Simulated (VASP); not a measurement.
Method: PBE GGA, VASP's PBE PAW potentials (set 64) (plane waves; VASP).

Input for VASP

File KPOINTS:
```
Automatic
0
gamma
5 5 1
0 0 0
```

INCAR:
```
SYSTEM = Au16F
PREC = Normal; ENCUT = 400; LREAL = .FALSE.
LASPH = .TRUE.
EDIFF = 1E-6; NELM = 100; NELMIN = 4
ALGO = Normal; LMAXMIX = 6
ISMEAR = 1; SIGMA = 0.1
GGA = PE
LWAVE = .FALSE.; LCHARG = .FALSE.; LORBIT = 11
LVHAR = .TRUE.
DIPOL = 0.5 0.5 0.5
LDIPOL = .TRUE.; IDIPOL = 3
```

File POSCAR:
```
Au16F
1
    5.8764807549     0.0000000000     0.0000000000
    0.0000000000     5.8764807549     0.0000000000
    0.0000000000     0.0000000000    20.4913305392
Au F
16 1
Direct
  0.2500000000   0.2517837036   0.3487084921
  0.7500000000   0.2493795629   0.3480459203
  0.2500000000   0.7482162964   0.3487084921
  0.7500000000   0.7506204371   0.3480459203
  0.0018896578   1.0000000000   0.4484704879
  0.4981103422   1.0000000000   0.4484704879
  0.9970933280   0.5000000000   0.4493196367
  0.5029066720   0.5000000000   0.4493196367
  0.2500000000   0.2476004010   0.5510137989
  0.7500000000   0.2458257482   0.5506712336
  0.2500000000   0.7523995990   0.5510137989
  0.7500000000   0.7541742518   0.5506712336
  0.9820444931   1.0000000000   0.6528101633
  0.5179555069   1.0000000000   0.6528101633
  0.9992374053   0.5000000000   0.6485126724
  0.5007625947   0.5000000000   0.6485126724
  0.2500000000   1.0000000000   0.7289261897
```

POTCAR, in this order: Au F (PBE.64 set). Program: vasp_std. Read from the step before: WAVECAR.

The run wrote:

### OSZICAR
```
       N       E                     dE             d eps       ncg     rms          rms(c)
DAV:   1    -0.514228519170E+02   -0.51423E+02   -0.39132E-05  2028   0.215E-02    0.105E-02
DAV:   2    -0.514228493354E+02    0.25816E-05   -0.21094E-05  2439   0.263E-02    0.670E-03
DAV:   3    -0.514228490907E+02    0.24472E-06   -0.20462E-05  2059   0.267E-02    0.520E-03
DAV:   4    -0.514228484550E+02    0.63571E-06   -0.41128E-06  1221   0.134E-02
   1 F= -.51422848E+02 E0= -.51417761E+02  d E =-.152620E-01
```

OUTCAR:
```
------------------------ aborting loop because EDIFF is reached ----------------------------------------
  FORCE on cell =-STRESS in cart. coord.  units (eV):
  Direction    XX          YY          ZZ          XY          YZ          ZX
  --------------------------------------------------------------------------------------
  Total       -7.6287988     -9.2647799     -1.3177664      0.0000000      0.0000000      0.0000000
  in kB      -17.2727683    -20.9768800     -2.9836249      0.0000000      0.0000000      0.0000000
  external PRESSURE =     -13.7444244 kB  Pullay stress =       0.0000000 kB
  volume of cell :      707.63
      direct lattice vectors                 reciprocal lattice vectors
     5.876480755  0.000000000  0.000000000     0.170169876  0.000000000  0.000000000
     0.000000000  5.876480755  0.000000000     0.000000000  0.170169876  0.000000000
     0.000000000  0.000000000 20.491330539     0.000000000  0.000000000  0.048801126
 POSITION                                       TOTAL-FORCE (eV/Angst)
 -----------------------------------------------------------------------------------
      1.46912      1.47960      7.14550         0.000000      0.000419     -0.000875
      4.40736      1.46547      7.13192         0.000000      0.016733      0.003670
      1.46912      4.39688      7.14550         0.000000     -0.000419     -0.000875
      4.40736      4.41101      7.13192         0.000000     -0.016733      0.003670
      0.01110      0.00000      9.18976        -0.002845      0.000000     -0.015176
      2.92714      0.00000      9.18976         0.002845      0.000000     -0.015176
      5.85940      2.93824      9.20716        -0.005560      0.000000      0.013252
      2.95532      2.93824      9.20716         0.005560      0.000000      0.013252
      1.46912      1.45502     11.29101         0.000000     -0.005266     -0.005907
      4.40736      1.44459     11.28399         0.000000      0.000748     -0.002000
      1.46912      4.42146     11.29101        -0.000000      0.005266     -0.005907
      4.40736      4.43189     11.28399         0.000000     -0.000748     -0.002000
      5.77097      0.00000     13.37695         0.024877      0.000000      0.007170
      3.04376      0.00000     13.37695        -0.024877      0.000000      0.007170
      5.87200      2.93824     13.28889         0.001709      0.000000     -0.007940
      2.94272      2.93824     13.28889        -0.001709      0.000000     -0.007940
      1.46912      0.00000     14.93667         0.000000      0.000000      0.015612
 -----------------------------------------------------------------------------------
    total drift:                                0.000000     -0.000000      0.001857
  FREE ENERGIE OF THE ION-ELECTRON SYSTEM (eV)
  ---------------------------------------------------
  free  energy   TOTEN  =       -51.4228484550 eV

  energy  without entropy=      -51.4075864855  energy(sigma->0) =      -51.41776113

 total charge

# of ion       s       p       d       tot
------------------------------------------
    1        0.551   0.211   8.784   9.547
    2        0.551   0.209   8.786   9.545
    3        0.551   0.211   8.784   9.547
    4        0.551   0.209   8.786   9.545
    5        0.512   0.309   8.771   9.592
    6        0.512   0.309   8.771   9.592
    7        0.512   0.306   8.770   9.588
    8        0.512   0.306   8.770   9.588
    9        0.512   0.303   8.772   9.587
   10        0.510   0.326   8.762   9.597
   11        0.512   0.303   8.772   9.587
   12        0.510   0.326   8.762   9.597
   13        0.510   0.253   8.777   9.540
   14        0.510   0.253   8.777   9.540
   15        0.548   0.208   8.800   9.556
   16        0.548   0.208   8.800   9.556
   17        1.780   4.275   0.000   6.055
--------------------------------------------------
tot         10.194   8.525 140.442 159.161
```
(Selected blocks of OUTCAR.)

File OUTCAR:
```
 val. band max:        0.1996368559   @ k =  -0.2000   0.4000   0.0000

 cond. band min:       0.2335584992   @ k =   0.2000   0.0000   0.0000


 Fermi energy:         0.2253852913

 k-point     1 :       0.0000    0.0000    0.0000
  band No.  band energies     occupation
      1     -21.7461      2.00000
      2      -8.4813      2.00000
      3      -7.0077      2.00000
      4      -6.2963      2.00000
      5      -6.2381      2.00000
      6      -6.2302      2.00000
      7      -6.2118      2.00000
      8      -6.0219      2.00000
      9      -5.9807      2.00000
     10      -5.9679      2.00000
     11      -5.8505      2.00000
     12      -5.7641      2.00000
     13      -5.6861      2.00000
     14      -5.6820      2.00000
     15      -5.4264      2.00000
     16      -5.2825      2.00000
     17      -5.2778      2.00000
     18      -5.2721      2.00000
     19      -5.2339      2.00000
     20      -5.0759      2.00000
     21      -5.0266      2.00000
     22      -4.7352      2.00000
     23      -4.6907      2.00000
     24      -4.6415      2.00000
     25      -4.5785      2.00000
     26      -4.3112      2.00000
     27      -4.2572      2.00000
     28      -4.2562      2.00000
     29      -4.2399      2.00000
     30      -4.2341      2.00000
     31      -4.0873      2.00000
     32      -4.0458      2.00000
     33      -4.0199      2.00000
     34      -3.9421      2.00000
     35      -3.9292      2.00000
     36      -3.9211      2.00000
     37      -3.9161      2.00000
     38      -3.8945      2.00000
     39      -3.8415      2.00000
     40      -3.7717      2.00000
     41      -3.6025      2.00000
     42      -3.5506      2.00000
     43      -3.3511      2.00000
     44      -3.2985      2.00000
     45      -3.2699      2.00000
     46      -3.2513      2.00000
     47      -3.2467      2.00000
     48      -3.1927      2.00000
     49      -3.1874      2.00000
     50      -3.1502      2.00000
     51      -3.0698      2.00000
...
```

At this cut-off the stress carries a Pulay error, which pulls relaxed volumes low. Unless said otherwise, spin-orbit coupling is left out, though it shifts the bands of the heavy elements here.

The cell is a thin slab with vacuum, built from Au (fcc): (100) face, F adsorbed.
